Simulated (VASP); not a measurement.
# Li2TaNbO4 (P-6m2) in VASP: a series of runs

One crystal, Li2TaNbO4, is run at these levels: LDA; tasks: single point, relaxation of cell and atoms.

Everything below comes from runs of VASP 6.6.1. Logs are shortened: lines on timing, memory, paths and dates and some standing lists are left out, and cuts for length are marked.

### 1 The structure

It takes space group P-6m2 (No. 187, hexagonal). The conventional cell has a = 2.866 Å, b = 2.866 Å, c = 10.249 Å, α = 90.00°, β = 90.00°, γ = 120.00°. Li (site symmetry 3m) is surrounded by 6 O at 2.07 Å. Around Nb (site symmetry -6m2) lie 6 O at 2.11 Å. Ta (site symmetry -6m2) is surrounded by 6 O at 2.11 Å. O (site symmetry 3m) is surrounded by 3 Li at 2.07 Å and 3 Ta at 2.11 Å. Around O (site symmetry 3m) lie 3 Li at 2.07 Å and 3 Nb at 2.11 Å.

The cell was built by a generator and needn't be a form met in nature.

### 2 Single point, LDA

The input, INCAR:

```
SYSTEM = Li2TaNbO4
  ALGO = Normal
  EDIFF = 1E-6
  ENCUT = 520
  GGA = CA
  ISIF = 2
  ISMEAR = 0
  LASPH = .True.
  LCHARG = .False.
  LREAL = .False.
  LWAVE = .False.
  NBANDS = 37
  NELM = 60
  PREC = Accurate
  SIGMA = 0.1
```

The input, KPOINTS:

```
k-points
0
Gamma
  9 9 2
  0 0 0
```

The input, POSCAR:

```
Li2TaNbO4
1.0
    2.8661995432      0.0000028064      0.0000000000
   -1.4331022020      2.4822002135      0.0000000000
    0.0000000000      0.0000000000     10.2494788536
Li Nb Ta O
2 1 1 4
Direct
    0.0000000000      0.0000000000     -0.0004486682
    0.0000000000      0.0000000000      0.5004486682
    0.3333333333      0.6666666667      0.7500000000
    0.6666666667      0.3333333333      0.2500000000
    0.3333333333      0.6666666667      0.1215602200
    0.6666666667      0.3333333333      0.6223801952
    0.3333333333      0.6666666667      0.3784397800
    0.6666666667      0.3333333333      0.8776198048
```

Potentials or basis: VASP PAW LDA potentials, release 64 (Li_sv, Nb_sv, Ta_pv, O).

Started as:

```
cat potpaw_LDA.64/Li_sv/POTCAR potpaw_LDA.64/Nb_sv/POTCAR potpaw_LDA.64/Ta_pv/POTCAR potpaw_LDA.64/O/POTCAR > POTCAR
mpirun -np 1 vasp_std > vasp.out
```

OUTCAR:

```text
SYSTEM = Li2TaNbO4
   EDIFF = 1E-6
   ENCUT = 520
   GGA = CA
   ISIF = 2
   ISMEAR = 0
   LASPH = .True.
   LREAL = .False.
   NELM = 60
   PREC = Accurate

 ion  position               nearest neighbor table
   1  0.000  0.000  1.000-   8 2.07   8 2.07   8 2.07   5 2.07   5 2.07   5 2.07   4 3.05   4 3.05
                             4 3.05
   2  0.000  0.000  0.500-   6 2.07   6 2.07   6 2.07   7 2.07   7 2.07   7 2.07   4 3.05   4 3.05
                             4 3.05
   3  0.333  0.667  0.750-   6 2.11   8 2.11   6 2.11   8 2.11   6 2.11   8 2.11
   4  0.667  0.333  0.250-   5 2.11   7 2.11   5 2.11   7 2.11   5 2.11   7 2.11   1 3.05   2 3.05
                             1 3.05   2 3.05   1 3.05   2 3.05
   5  0.333  0.667  0.122-   1 2.07   1 2.07   1 2.07   4 2.11   4 2.11   4 2.11
   6  0.667  0.333  0.622-   2 2.07   2 2.07   2 2.07   3 2.11   3 2.11   3 2.11
   7  0.333  0.667  0.378-   2 2.07   2 2.07   2 2.07   4 2.11   4 2.11   4 2.11
   8  0.667  0.333  0.878-   1 2.07   1 2.07   1 2.07   3 2.11   3 2.11   3 2.11

  LATTYP: Found a hexagonal cell.
 ALAT       =     2.8661995432
 C/A-ratio  =     3.5759823066

  Lattice vectors:

 A1 = (   2.8661995432,   0.0000028064,   0.0000000000)
 A2 = (  -1.4331022020,   2.4822002135,   0.0000000000)
 A3 = (   0.0000000000,   0.0000000000,  10.2494788536)

Analysis of symmetry for initial positions (statically):
=====================================================================
 Subroutine PRICEL returns:
 Original cell was already a primitive cell.

 Routine SETGRP: Setting up the symmetry group for a
 hexagonal supercell.

 Subroutine GETGRP returns: Found 12 space group operations
 (whereof  6 operations were pure point group operations)
 out of a pool of 24 trial point group operations.

The static configuration has the point symmetry C_3v.
 The point group associated with its full space group is D_3h.

Analysis of symmetry for dynamics (positions and initial velocities):
=====================================================================
 Subroutine PRICEL returns:
 Original cell was already a primitive cell.

 Routine SETGRP: Setting up the symmetry group for a
 hexagonal supercell.

 Subroutine GETGRP returns: Found 12 space group operations
 (whereof  6 operations were pure point group operations)
 out of a pool of 24 trial point group operations.

The dynamic configuration has the point symmetry C_3v.
 The point group associated with its full space group is D_3h.

 Subroutine INISYM returns: Found 12 space group operations
 (whereof  6 operations are pure point group operations),
 and found     1 'primitive' translations

----------------------------------------------------------------------------------------

                                     Primitive cell

  volume of cell :      72.9198

  direct lattice vectors                    reciprocal lattice vectors
     2.866199543  0.000002806  0.000000000     0.348893864  0.201434422  0.000000000
    -1.433102202  2.482200214  0.000000000    -0.000000394  0.402868161  0.000000000
     0.000000000  0.000000000 10.249478854     0.000000000  0.000000000  0.097565936

  length of vectors
     2.866199543  2.866199543 10.249478854     0.402868161  0.402868161  0.097565936

  position of ions in fractional coordinates (direct lattice)
     0.000000000  0.000000000  0.999551332
     0.000000000  0.000000000  0.500448668
     0.333333333  0.666666667  0.750000000
     0.666666667  0.333333333  0.250000000
     0.333333333  0.666666667  0.121560220
     0.666666667  0.333333333  0.622380195
     0.333333333  0.666666667  0.378439780
     0.666666667  0.333333333  0.877619805

  ion indices of the primitive-cell ions
   primitive index   ion index
                 1           1
                 2           2
                 3           3
                 4           4
                 5           5
                 6           6
                 7           7
                 8           8

----------------------------------------------------------------------------------------

 KPOINTS: k-points

Automatic generation of k-mesh.
 Grid dimensions read from file:
 generate k-points for:    9    9    2

 Generating k-lattice:

  Cartesian coordinates                     Fractional coordinates (reciprocal lattice)
     0.038765985  0.022381602  0.000000000     0.111111111  0.000000000  0.000000000
    -0.000000044  0.044763129  0.000000000    -0.000000000  0.111111111  0.000000000
     0.000000000  0.000000000  0.048782968     0.000000000  0.000000000  0.500000000

  Length of vectors
     0.044763129  0.044763129  0.048782968

  Shift w.r.t. Gamma in fractional coordinates (k-lattice)
     0.000000000  0.000000000  0.000000000

 Subroutine IBZKPT returns following result:
 ===========================================

 Found     24 irreducible k-points:

 Following reciprocal coordinates:
            Coordinates               Weight
  0.000000  0.000000  0.000000      1.000000
  0.111111 -0.000000  0.000000      6.000000
  0.222222  0.000000  0.000000      6.000000
  0.333333 -0.000000  0.000000      6.000000
  0.444444  0.000000  0.000000      6.000000
  0.111111  0.111111  0.000000      6.000000
[... 16 lines left out ...]
  0.333333  0.222222  0.500000     12.000000
  0.333333  0.333333  0.500000      2.000000
   k-points           NKPTS =     24   k-points in BZ     NKDIM =     24   number of bands    NBANDS=     37
   number of dos      NEDOS =    301   number of ions     NIONS =      8
   total plane-waves  NPLWV =  46080
   dimension x,y,z NGX =    24 NGY =   24 NGZ =   80
   dimension x,y,z NGXF=    48 NGYF=   48 NGZF=  160
   ions per type =               2   1   1   4
   NGX,Y,Z   is equivalent  to a cutoff of  13.92, 13.92, 12.98 a.u.
   NGXF,Y,Z  is equivalent  to a cutoff of  27.84, 27.84, 25.95 a.u.
 SYSTEM =  Li2TaNbO4
   PREC   = accura    normal or accurate (medium, high low for compatibility)
   ISTART =      0    job   : 0-new  1-cont  2-samecut
   ICHARG =      2    charge: 1-file 2-atom 10-const
   ISPIN  =      1    spin polarized calculation?
   LNONCOLLINEAR =      F non collinear calculations
   LSORBIT =      F    spin-orbit coupling
   LASPH  =      T    aspherical Exc in radial PAW
   ENCUT  =  520.0 eV  38.22 Ry    6.18 a.u.   5.33  5.33 19.06*2*pi/ulx,y,z
   NELM   =     60;   NELMIN=  2; NELMDL= -5     # of ELM steps
   EDIFF  = 0.1E-05   stopping-criterion for ELM
   LREAL  =      F    real-space projection
   EDIFFG = 0.1E-04   stopping-criterion for IOM
   NSW    =      0    number of steps for IOM
   IBRION =     -1    ionic relax: 0-MD 1-quasi-New 2-CG
   NFREE  =      0    steps in history (QN), initial steepest desc. (CG)
   ISIF   =      2    stress and relaxation
   ISYM   =      2    0-nonsym 1-usesym 2-fastsym
   POTIM  = 0.5000    time-step for ionic-motion
   TEBEG  =    0.0;   TEEND  =   0.0 temperature during run
   PSTRESS=    0.0 pullay stress
   NELECT =      54.0000    total number of electrons
   NUPDOWN=      -1.0000    fix difference up-down
   EMIN   =  10.00;   EMAX   =-10.00  energy-range for DOS
   EFERMI =   0.00;   METHOD = LEGACY
   ISMEAR =     0;   SIGMA  =   0.10  broadening in eV -4-tet -1-fermi 0-gaus
   EFERMI_NEDOS =   21; number of points for ismear=-14 and -15
   IALGO  =     38    algorithm
   IMIX   =      4    mixing-type and parameters
     AMIX     =   0.40;   BMIX     =  1.00
     AMIX_MAG =   1.60;   BMIX_MAG =  1.00
  volume/ion in A,a.u.               =       9.11        61.51
  Fermi-wavevector in a.u.,A,eV,Ry     =   1.481123  2.798916 29.847428  2.193724
  Thomas-Fermi vector in A             =   2.595072
   LORBIT       =      0    0 simple, 1 ext, 2 COOP (PROOUT), +10 PAW based schemes
   GGA     = CA    functional components
   LHFCALC =     F    Hartree Fock is set to
   AEXX    =    0.0000 exact exchange contribution
   IVDW    =     0    specifies the selected vdW correction
   LEPSILON=     F    determine dielectric tensor
   LRPA    =     F    only Hartree local field effects (RPA)
 non-spin polarized calculation
 Gauss-broadening in eV      SIGMA  =   0.10
  energy-cutoff  :      520.00
  volume of cell :       72.92
 maximum number of plane-waves:      1994
 NGX is ok and might be reduce to    24
   NGX = 11   NGY = 11   NGZ = 39

 number of electron      53.9999980 magnetization

 Free energy of the ion-electron system (eV)
  ---------------------------------------------------
  ext. energy  EPLUGINS =         0.00000000
  ---------------------------------------------------
  free energy    TOTEN  =       -71.45513168 eV

  energy without entropy =      -71.45513168  energy(sigma->0) =      -71.45513168

 E-fermi :   8.6482     XC(G=0): -12.5184

 val. band max:        8.1364426244   @ k =   0.0000   0.0000   0.0000
 cond. band min:       9.6878963731   @ k =   0.0000   0.0000   0.0000
 fundamental gap:      1.5514537488
 Fermi energy:         8.6482171638

 k-point     1 :       0.0000    0.0000    0.0000
  band No.  band energies     occupation
      1     -47.5337      2.00000
      2     -36.7458      2.00000
      3     -36.7452      2.00000
      4     -27.1918      2.00000
      5     -26.2512      2.00000
      6     -26.2512      2.00000
[... 29 lines left out ...]
     36      11.9168      0.00000
     37      11.9168      0.00000

 k-point     2 :       0.1111   -0.0000    0.0000
  band No.  band energies     occupation
      1     -47.5069      2.00000
      2     -36.7414      2.00000
      3     -36.7408      2.00000
      4     -27.1533      2.00000
      5     -26.4273      2.00000
      6     -26.2866      2.00000
[... 29 lines left out ...]
     36      11.9176      0.00000
     37      12.1841      0.00000
[... 838 lines left out ...]
     36      16.6045      0.00000
     37      16.6690      0.00000

 k-point    24 :       0.3333    0.3333    0.5000
  band No.  band energies     occupation
      1     -47.2693      2.00000
      2     -36.7034      2.00000
      3     -36.7034      2.00000
      4     -27.3039      2.00000
      5     -27.1005      2.00000
      6     -26.8073      2.00000
[... 29 lines left out ...]
     36      16.8564      0.00000
     37      16.9503      0.00000

------------------------ aborting loop because EDIFF is reached ----------------------------------------

  FORCE on cell =-STRESS in cart. coord.  units (eV):
  Direction    XX          YY          ZZ          XY          YZ          ZX
  --------------------------------------------------------------------------------------
  -------------------------------------------------------------------------------------
  Total        0.3566564      0.3566564      0.2831673      0.0000000      0.0000000      0.0000000
  in kB        7.8363775      7.8363775      6.2216902      0.0000000      0.0000000      0.0000000
  external PRESSURE =       7.2981484 kB  Pullay stress =       0.0000000 kB

 VOLUME and BASIS-vectors are now :
 -----------------------------------------------------------------------------
  energy-cutoff  :      520.00
  volume of cell :       72.92
      direct lattice vectors                 reciprocal lattice vectors
     2.866199543  0.000002806  0.000000000     0.348893864  0.201434422  0.000000000
    -1.433102202  2.482200214  0.000000000    -0.000000394  0.402868161  0.000000000
     0.000000000  0.000000000 10.249478854     0.000000000  0.000000000  0.097565936

 POSITION                                       TOTAL-FORCE (eV/Angst)
 -----------------------------------------------------------------------------------
      0.00000      0.00000     10.24488         0.000000     -0.000000     -0.002800
      0.00000      0.00000      5.12934         0.000000     -0.000000      0.002800
     -0.00000      1.65480      7.68711        -0.000000      0.000000     -0.000000
      1.43310      0.82740      2.56237         0.000000     -0.000000     -0.000000
     -0.00000      1.65480      1.24593        -0.000000     -0.000000     -0.093398
      1.43310      0.82740      6.37907         0.000000      0.000000     -0.011423
     -0.00000      1.65480      3.87881        -0.000000     -0.000000      0.093398
      1.43310      0.82740      8.99515         0.000000      0.000000      0.011423
 -----------------------------------------------------------------------------------
    total drift:                                0.000000     -0.000000      0.000000

  FREE ENERGIE OF THE ION-ELECTRON SYSTEM (eV)
  ---------------------------------------------------
  free  energy   TOTEN  =       -71.4551316843 eV

  energy  without entropy=      -71.4551316843  energy(sigma->0) =      -71.45513168
```

Run time: 78 s. Hardware: 1 thread of Intel Xeon Platinum 8375C at 2.90GHz (Ice Lake), shared host; peak memory 0.21 GiB.

Results:

| Quantity | Value |
| --- | --- |
| Free energy | -71.4551 eV |
| Largest force | 0.093 eV/Å |
| Band gap on the k mesh | 1.55 eV, direct |

Forces on the atoms (eV/Å):
```
Li   0.000  0.000 -0.003
Li   0.000  0.000  0.003
Nb   0.000  0.000  0.000
Ta   0.000  0.000  0.000
O    0.000  0.000 -0.093
O    0.000  0.000 -0.011
O    0.000  0.000  0.093
O    0.000  0.000  0.011
```

Levels at points of the mesh, in eV from the valence-band top:
```
           k point  band 25  band 26  band 27  band 28  band 29  band 30
(0.00, 0.00, 0.00)    -3.94    -0.57     0.00     1.55     1.55     2.09
(0.00, 0.00, 0.50)    -4.69    -0.36    -0.10     1.56     1.56     2.09
```

Caveat: the cutoff is under 1.25 times the usual one of these potentials, so pressure, stress and relaxed cells hold a basis-set (Pulay) error; spin-orbit coupling is left out, which moves the levels of the heavy elements; an odd mesh through Γ misses points on the zone boundary, where band edges often lie.

### 3 Relaxation of cell and atoms, LDA

This run uses another cell than the first one, of 9.93 Å³/atom, 1.090 times its volume.

The input, INCAR:

```
ALGO     = Normal         # electronic algorithm
EDIFF    = 1E-6           # SCF threshold, eV
EDIFFG   = -0.05          # ionic threshold
ENCUT    = 600            # plane-wave cutoff, eV
GGA      = CA             # functional
IBRION   = 2              # ionic algorithm
ISIF     = 3              # what is computed and relaxed
ISMEAR   = 0              # smearing method
LASPH    = True           # aspherical terms in the spheres
LCHARG   = False          # write CHGCAR
LREAL    = False          # projectors in reciprocal space
LWAVE    = False          # write WAVECAR
NELM     = 60             # most SCF steps
NSW      = 100            # ionic steps
PREC     = Accurate       # precision mode
SIGMA    = 0.1            # smearing width, eV
```

The input, KPOINTS:

```
k-points
0
Gamma
  9 9 2
```

The input, POSCAR:

```
Li2TaNbO4
1.0
    2.9482500000      0.0000000000      0.0000000000
   -1.4741300000      2.5532600000      0.0000000000
    0.0000000000      0.0000000000     10.5565900000
Li Nb Ta O
2 1 1 4
Direct
    0.0000000000      0.0000000000      0.0000000000
    0.0000000000      0.0000000000      0.5000000000
    0.3333333333      0.6666666667      0.7500000000
    0.6666666667      0.3333333333      0.2500000000
    0.3333333333      0.6666666667      0.1285000000
    0.6666666667      0.3333333333      0.6285000000
    0.3333333333      0.6666666667      0.3715000000
    0.6666666667      0.3333333333      0.8715000000
```

Potentials or basis: VASP PAW LDA potentials, release 64 (Li_sv, Nb_sv, Ta_pv, O).

Started as:

```
cat potpaw_LDA.64/Li_sv/POTCAR potpaw_LDA.64/Nb_sv/POTCAR potpaw_LDA.64/Ta_pv/POTCAR potpaw_LDA.64/O/POTCAR > POTCAR
mpirun -np 1 vasp_std > vasp.out
```

It took 5.5 min on 1 thread of Intel Xeon Platinum 8375C at 2.90GHz (Ice Lake), shared host; peak memory 0.24 GiB.

It converged, with:

- Free energy: -71.4880 eV
- Relaxed volume: 9.10 Å³/atom
- Relaxed cell: a = 2.866 Å, b = 2.866 Å, c = 10.240 Å, α = 90.00°, β = 90.00°, γ = 120.00°
- Space group after relaxing (to 0.05 Å): P-6m2 (No. 187)
- Energy gained by relaxing: 39.3 meV/atom
- Ionic steps: 7
- Pressure after relaxing: 0.3 GPa
- Largest force after relaxing: 0.021 eV/Å
- Band gap on the k mesh: 1.59 eV, direct

Forces on the atoms (eV/Å):
```
Li   0.000  0.000 -0.012
Li   0.000  0.000  0.012
Nb   0.000  0.000  0.000
Ta   0.000  0.000  0.000
O    0.000  0.000  0.001
O    0.000  0.000 -0.021
O    0.000  0.000 -0.001
O    0.000  0.000  0.021
```

Stress tensor (GPa, compression positive):
```
0.39 0.00 0.00
0.00 0.39 0.00
0.00 0.00 0.15
```

The path:
```tsv
step	energy change (eV)	largest force (eV/Å)	pressure (GPa)	volume (Å³)
1	0.0000	0.5695	-11.33	79.47
2	-0.1211	1.2672	12.25	71.64
3	-0.2202	0.9637	1.65	74.64
4	-0.2827	0.1505	-1.51	73.97
5	-0.2853	0.0604	-1.02	74.08
6	-0.3090	0.0390	-0.31	73.38
7	-0.3147	0.0206	0.31	72.83
```

Final structure:
```
CELL_PARAMETERS angstrom
2.86583 0.00000 0.00000
-1.43292 2.48188 0.00000
0.00000 0.00000 10.23969
ATOMIC_POSITIONS crystal
Li 0.00000 0.00000 0.99950
Li 0.00000 0.00000 0.50050
Nb 0.33333 0.66667 0.75000
Ta 0.66667 0.33333 0.25000
O 0.33333 0.66667 0.12108
O 0.66667 0.33333 0.62233
O 0.33333 0.66667 0.37892
O 0.66667 0.33333 0.87767
```

Levels at points of the mesh, in eV from the valence-band top:
```
           k point  band 25  band 26  band 27  band 28  band 29  band 30
(0.00, 0.00, 0.00)    -3.90    -0.55     0.00     1.59     1.59     2.07
(0.00, 0.00, 0.50)    -4.67    -0.31    -0.12     1.60     1.60     2.07
```

Caveat: the cutoff is under 1.25 times the usual one of these potentials, so pressure, stress and relaxed cells hold a basis-set (Pulay) error; spin-orbit coupling is left out, which moves the levels of the heavy elements; an odd mesh through Γ misses points on the zone boundary, where band edges often lie; the relaxation stopped at a loose force limit of 0.05 eV/Å, so its end isn't a converged minimum. LDA gaps usually lie below the measured ones, often by a third to a half.
